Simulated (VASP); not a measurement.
# Ca3SbP (Pm-3m) in VASP: notebook

Runs on Ca3SbP. Level: PBEsol. Tasks: single point.

All numbers are computed with VASP 6.6.1; they aren't measurements. Logs are shortened: lines on timing, memory, paths and dates and some standing lists are left out, and cuts for length are marked.

### 1 The cell of the first run

Symmetry: Pm-3m, No. 221, cubic system. The conventional cell has a = 6.400 Å, b = 6.400 Å, c = 6.400 Å, α = 90.00°, β = 90.00°, γ = 90.00°. Within 4.2 Å of Sb (site symmetry m-3m) lie 6 Ca at 3.20 Å. Ca (site symmetry 4/mmm) has 2 Sb at 3.20 Å within 4.2 Å.

### 2 Single point, PBEsol

INCAR reads:

```
PREC = Accurate
ENCUT = 500
EDIFF = 1E-6
ISMEAR = 0
SIGMA = 0.05
LREAL = F
LASPH = T
NELM = 120
ALGO = Normal
ISIF = 2
LWAVE = F
LCHARG = F
GGA = PS
NBANDS = 28
GGA_COMPAT = F
```

KPOINTS reads:

```
Automatic mesh
0
Gamma
  4 4 4
```

POSCAR reads:

```
Ca3SbP
1.0
    6.4000000000      0.0000000000      0.0000000000
    0.0000000000      6.4000000000      0.0000000000
    0.0000000000      0.0000000000      6.4000000000
P Sb Ca
1 1 3
Direct
    0.0000000000      0.0000000000      0.0000000000
    0.5000000000      0.5000000000      0.5000000000
    0.5000000000      0.5000000000      0.0000000000
    0.5000000000      0.0000000000      0.5000000000
    0.0000000000      0.5000000000      0.5000000000
```

Potentials or basis: VASP PAW PBE potentials, release 64 (P, Sb, Ca_sv).

The run is started by

```
$ cat potpaw_PBE.64/P/POTCAR potpaw_PBE.64/Sb/POTCAR potpaw_PBE.64/Ca_sv/POTCAR > POTCAR
$ mpirun -np 1 vasp_std > vasp.out
```

OUTCAR:

```text
PREC = Accurate
   ENCUT = 500
   EDIFF = 1E-6
   ISMEAR = 0
   LREAL = F
   LASPH = T
   NELM = 120
   ISIF = 2
   GGA = PS

 ion  position               nearest neighbor table
   1  0.000  0.000  0.000-
   2  0.500  0.500  0.500-   3 3.20   4 3.20   5 3.20   3 3.20   4 3.20   5 3.20
   3  0.500  0.500  0.000-   2 3.20   2 3.20
   4  0.500  0.000  0.500-   2 3.20   2 3.20
   5  0.000  0.500  0.500-   2 3.20   2 3.20

  LATTYP: Found a simple cubic cell.
 ALAT       =     6.4000000000

  Lattice vectors:

 A1 = (   6.4000000000,   0.0000000000,   0.0000000000)
 A2 = (   0.0000000000,   6.4000000000,   0.0000000000)
 A3 = (   0.0000000000,   0.0000000000,   6.4000000000)

Analysis of symmetry for initial positions (statically):
=====================================================================
 Subroutine PRICEL returns:
 Original cell was already a primitive cell.

 Routine SETGRP: Setting up the symmetry group for a
 simple cubic supercell.

 Subroutine GETGRP returns: Found 48 space group operations
 (whereof 48 operations were pure point group operations)
 out of a pool of 48 trial point group operations.

The static configuration has the point symmetry O_h .

Analysis of symmetry for dynamics (positions and initial velocities):
=====================================================================
 Subroutine PRICEL returns:
 Original cell was already a primitive cell.

 Routine SETGRP: Setting up the symmetry group for a
 simple cubic supercell.

 Subroutine GETGRP returns: Found 48 space group operations
 (whereof 48 operations were pure point group operations)
 out of a pool of 48 trial point group operations.

The dynamic configuration has the point symmetry O_h .

 Subroutine INISYM returns: Found 48 space group operations
 (whereof 48 operations are pure point group operations),
 and found     1 'primitive' translations

----------------------------------------------------------------------------------------

                                     Primitive cell

  volume of cell :     262.1440

  direct lattice vectors                    reciprocal lattice vectors
     6.400000000  0.000000000  0.000000000     0.156250000  0.000000000  0.000000000
     0.000000000  6.400000000  0.000000000     0.000000000  0.156250000  0.000000000
     0.000000000  0.000000000  6.400000000     0.000000000  0.000000000  0.156250000

  length of vectors
     6.400000000  6.400000000  6.400000000     0.156250000  0.156250000  0.156250000

  position of ions in fractional coordinates (direct lattice)
     0.000000000  0.000000000  0.000000000
     0.500000000  0.500000000  0.500000000
     0.500000000  0.500000000  0.000000000
     0.500000000  0.000000000  0.500000000
     0.000000000  0.500000000  0.500000000

  ion indices of the primitive-cell ions
   primitive index   ion index
                 1           1
                 2           2
                 3           3
                 4           4
                 5           5

----------------------------------------------------------------------------------------

 KPOINTS: Automatic mesh

Automatic generation of k-mesh.
 Grid dimensions read from file:
 generate k-points for:    4    4    4

 Generating k-lattice:

  Cartesian coordinates                     Fractional coordinates (reciprocal lattice)
     0.039062500  0.000000000  0.000000000     0.250000000  0.000000000  0.000000000
     0.000000000  0.039062500  0.000000000     0.000000000  0.250000000  0.000000000
     0.000000000  0.000000000  0.039062500     0.000000000  0.000000000  0.250000000

  Length of vectors
     0.039062500  0.039062500  0.039062500

  Shift w.r.t. Gamma in fractional coordinates (k-lattice)
     0.000000000  0.000000000  0.000000000

 Subroutine IBZKPT returns following result:
 ===========================================

 Found     10 irreducible k-points:

 Following reciprocal coordinates:
            Coordinates               Weight
  0.000000  0.000000  0.000000      1.000000
  0.250000  0.000000  0.000000      6.000000
  0.500000  0.000000  0.000000      3.000000
  0.250000  0.250000  0.000000     12.000000
  0.500000  0.250000  0.000000     12.000000
  0.500000  0.500000  0.000000      3.000000
  0.250000  0.250000  0.250000      8.000000
  0.500000  0.250000  0.250000     12.000000
  0.500000  0.500000  0.250000      6.000000
  0.500000  0.500000  0.500000      1.000000
   k-points           NKPTS =     10   k-points in BZ     NKDIM =     10   number of bands    NBANDS=     28
   number of dos      NEDOS =    301   number of ions     NIONS =      5
   total plane-waves  NPLWV = 110592
   dimension x,y,z NGX =    48 NGY =   48 NGZ =   48
   dimension x,y,z NGXF=    96 NGYF=   96 NGZF=   96
   ions per type =               1   1   3
   NGX,Y,Z   is equivalent  to a cutoff of  12.47, 12.47, 12.47 a.u.
   NGXF,Y,Z  is equivalent  to a cutoff of  24.94, 24.94, 24.94 a.u.
 SYSTEM =  unknown system
   PREC   = accura    normal or accurate (medium, high low for compatibility)
   ISTART =      0    job   : 0-new  1-cont  2-samecut
   ICHARG =      2    charge: 1-file 2-atom 10-const
   ISPIN  =      1    spin polarized calculation?
   LNONCOLLINEAR =      F non collinear calculations
   LSORBIT =      F    spin-orbit coupling
   LASPH  =      T    aspherical Exc in radial PAW
   ENCUT  =  500.0 eV  36.75 Ry    6.06 a.u.  11.67 11.67 11.67*2*pi/ulx,y,z
   NELM   =    120;   NELMIN=  2; NELMDL= -5     # of ELM steps
   EDIFF  = 0.1E-05   stopping-criterion for ELM
   LREAL  =      F    real-space projection
   EDIFFG = 0.1E-04   stopping-criterion for IOM
   NSW    =      0    number of steps for IOM
   IBRION =     -1    ionic relax: 0-MD 1-quasi-New 2-CG
   NFREE  =      0    steps in history (QN), initial steepest desc. (CG)
   ISIF   =      2    stress and relaxation
   ISYM   =      2    0-nonsym 1-usesym 2-fastsym
   POTIM  = 0.5000    time-step for ionic-motion
   TEBEG  =    0.0;   TEEND  =   0.0 temperature during run
   PSTRESS=    0.0 pullay stress
   NELECT =      40.0000    total number of electrons
   NUPDOWN=      -1.0000    fix difference up-down
   EMIN   =  10.00;   EMAX   =-10.00  energy-range for DOS
   EFERMI =   0.00;   METHOD = LEGACY
   ISMEAR =     0;   SIGMA  =   0.05  broadening in eV -4-tet -1-fermi 0-gaus
   EFERMI_NEDOS =   21; number of points for ismear=-14 and -15
   IALGO  =     38    algorithm
   IMIX   =      4    mixing-type and parameters
     AMIX     =   0.40;   BMIX     =  1.00
     AMIX_MAG =   1.60;   BMIX_MAG =  1.00
  volume/ion in A,a.u.               =      52.43       353.81
  Fermi-wavevector in a.u.,A,eV,Ry     =   0.874812  1.653155 10.412491  0.765296
  Thomas-Fermi vector in A             =   1.994396
   LORBIT       =      0    0 simple, 1 ext, 2 COOP (PROOUT), +10 PAW based schemes
   GGA     = PS    functional components
   LHFCALC =     F    Hartree Fock is set to
   AEXX    =    0.0000 exact exchange contribution
   IVDW    =     0    specifies the selected vdW correction
   LEPSILON=     F    determine dielectric tensor
   LRPA    =     F    only Hartree local field effects (RPA)
 non-spin polarized calculation
 Gauss-broadening in eV      SIGMA  =   0.05
  energy-cutoff  :      500.00
  volume of cell :      262.14
 maximum number of plane-waves:      6704
 NGX is ok and might be reduce to    48
   NGX = 23   NGY = 23   NGZ = 23

 number of electron      39.9999982 magnetization

 Free energy of the ion-electron system (eV)
  ---------------------------------------------------
  ext. energy  EPLUGINS =         0.00000000
  ---------------------------------------------------
  free energy    TOTEN  =       -16.24505907 eV

  energy without entropy =      -16.24385390  energy(sigma->0) =      -16.24445649

 E-fermi :   0.9081     XC(G=0):  -6.8772

 val. band max:        0.8928864049   @ k =   0.0000   0.0000   0.0000
 cond. band min:       1.2877681571   @ k =   0.2500   0.0000   0.0000
 fundamental gap:      0.3948817522
 Fermi energy:         0.9081149158

 k-point     1 :       0.0000    0.0000    0.0000
  band No.  band energies     occupation
      1     -41.7884      2.00000
      2     -41.7868      2.00000
      3     -41.7868      2.00000
      4     -22.8630      2.00000
      5     -22.8630      2.00000
      6     -22.8630      2.00000
[... 20 lines left out ...]
     27       3.0333      0.00000
     28       3.0336      0.00000

 k-point     2 :       0.2500    0.0000    0.0000
  band No.  band energies     occupation
      1     -41.7882      2.00000
      2     -41.7870      2.00000
      3     -41.7868      2.00000
      4     -22.8627      2.00000
      5     -22.8625      2.00000
      6     -22.8625      2.00000
[... 20 lines left out ...]
     27       3.0049      0.00000
     28       3.2040      0.00000

 k-point     3 :       0.5000    0.0000    0.0000
  band No.  band energies     occupation
      1     -41.7879      2.00000
      2     -41.7873      2.00000
      3     -41.7868      2.00000
      4     -22.8624      2.00000
      5     -22.8615      2.00000
      6     -22.8615      2.00000
[... 20 lines left out ...]
     27       2.5836      0.00000
     28       2.8646      0.00000

 k-point     4 :       0.2500    0.2500    0.0000
  band No.  band energies     occupation
      1     -41.7880      2.00000
      2     -41.7871      2.00000
      3     -41.7869      2.00000
      4     -22.8649      2.00000
      5     -22.8621      2.00000
      6     -22.8616      2.00000
[... 20 lines left out ...]
     27       3.0709      0.00000
     28       3.0931      0.00000

 k-point     5 :       0.5000    0.2500    0.0000
  band No.  band energies     occupation
      1     -41.7877      2.00000
      2     -41.7874      2.00000
      3     -41.7869      2.00000
      4     -22.8660      2.00000
      5     -22.8614      2.00000
      6     -22.8613      2.00000
[... 20 lines left out ...]
     27       2.7555      0.00000
     28       2.8998      0.00000

 k-point     6 :       0.5000    0.5000    0.0000
  band No.  band energies     occupation
      1     -41.7873      2.00000
      2     -41.7873      2.00000
      3     -41.7873      2.00000
      4     -22.8679      2.00000
      5     -22.8613      2.00000
      6     -22.8613      2.00000
[... 20 lines left out ...]
     27       2.9943      0.00000
     28       2.9947      0.00000

 k-point     7 :       0.2500    0.2500    0.2500
  band No.  band energies     occupation
      1     -41.7879      2.00000
      2     -41.7871      2.00000
      3     -41.7871      2.00000
      4     -22.8653      2.00000
      5     -22.8644      2.00000
      6     -22.8644      2.00000
[... 20 lines left out ...]
     27       2.9531      0.00000
     28       2.9610      0.00000

 k-point     8 :       0.5000    0.2500    0.2500
  band No.  band energies     occupation
      1     -41.7876      2.00000
      2     -41.7873      2.00000
      3     -41.7871      2.00000
      4     -22.8662      2.00000
      5     -22.8657      2.00000
      6     -22.8647      2.00000
[... 20 lines left out ...]
     27       2.7250      0.00000
     28       2.8414      0.00000

 k-point     9 :       0.5000    0.5000    0.2500
  band No.  band energies     occupation
      1     -41.7873      2.00000
      2     -41.7873      2.00000
      3     -41.7873      2.00000
      4     -22.8679      2.00000
      5     -22.8660      2.00000
      6     -22.8660      2.00000
[... 20 lines left out ...]
     27       2.8514      0.00000
     28       3.0706      0.00000

 k-point    10 :       0.5000    0.5000    0.5000
  band No.  band energies     occupation
      1     -41.7874      2.00000
      2     -41.7874      2.00000
      3     -41.7874      2.00000
      4     -22.8679      2.00000
      5     -22.8679      2.00000
      6     -22.8679      2.00000
[... 20 lines left out ...]
     27       2.7303      0.00000
     28       3.4483      0.00000

------------------------ aborting loop because EDIFF is reached ----------------------------------------

  FORCE on cell =-STRESS in cart. coord.  units (eV):
  Direction    XX          YY          ZZ          XY          YZ          ZX
  --------------------------------------------------------------------------------------
  -------------------------------------------------------------------------------------
  Total       -8.8642914     -8.8642914     -8.8642914      0.0000000     -0.0000000     -0.0000000
  in kB      -54.1769665    -54.1769665    -54.1769665      0.0000000     -0.0000000     -0.0000000
  external PRESSURE =     -54.1769665 kB  Pullay stress =       0.0000000 kB

 VOLUME and BASIS-vectors are now :
 -----------------------------------------------------------------------------
  energy-cutoff  :      500.00
  volume of cell :      262.14
      direct lattice vectors                 reciprocal lattice vectors
     6.400000000  0.000000000  0.000000000     0.156250000  0.000000000  0.000000000
     0.000000000  6.400000000  0.000000000     0.000000000  0.156250000  0.000000000
     0.000000000  0.000000000  6.400000000     0.000000000  0.000000000  0.156250000

 POSITION                                       TOTAL-FORCE (eV/Angst)
 -----------------------------------------------------------------------------------
      0.00000      0.00000      0.00000         0.000000      0.000000      0.000000
      3.20000      3.20000      3.20000         0.000000      0.000000      0.000000
      3.20000      3.20000      0.00000         0.000000      0.000000      0.000000
      3.20000      0.00000      3.20000         0.000000      0.000000      0.000000
      0.00000      3.20000      3.20000         0.000000      0.000000      0.000000
 -----------------------------------------------------------------------------------
    total drift:                                0.000000      0.000000     -0.000000

  FREE ENERGIE OF THE ION-ELECTRON SYSTEM (eV)
  ---------------------------------------------------
  free  energy   TOTEN  =       -16.2450590734 eV

  energy  without entropy=      -16.2438538987  energy(sigma->0) =      -16.24445649
```

Wall time 1.7 min (1 thread of Intel Xeon 8481C, shared host); peak memory 0.35 GiB.

Results:

```
Free energy            : -16.2451 eV
Pressure               : -5.4 GPa
Band gap on the k mesh : zero (filled and empty bands touch)
```

Caveat: the cell stands under tension; semilocal functionals underestimate gaps, and a narrow one can read as zero; the PAW data sets were made with another functional, which shifts forces and pressure a little; spin-orbit coupling is left out, which moves the levels of the heavy elements.

(Continued in part 2 of 2.)

The gap in the log of VASP goes by the Fermi energy; the results here count the filled bands.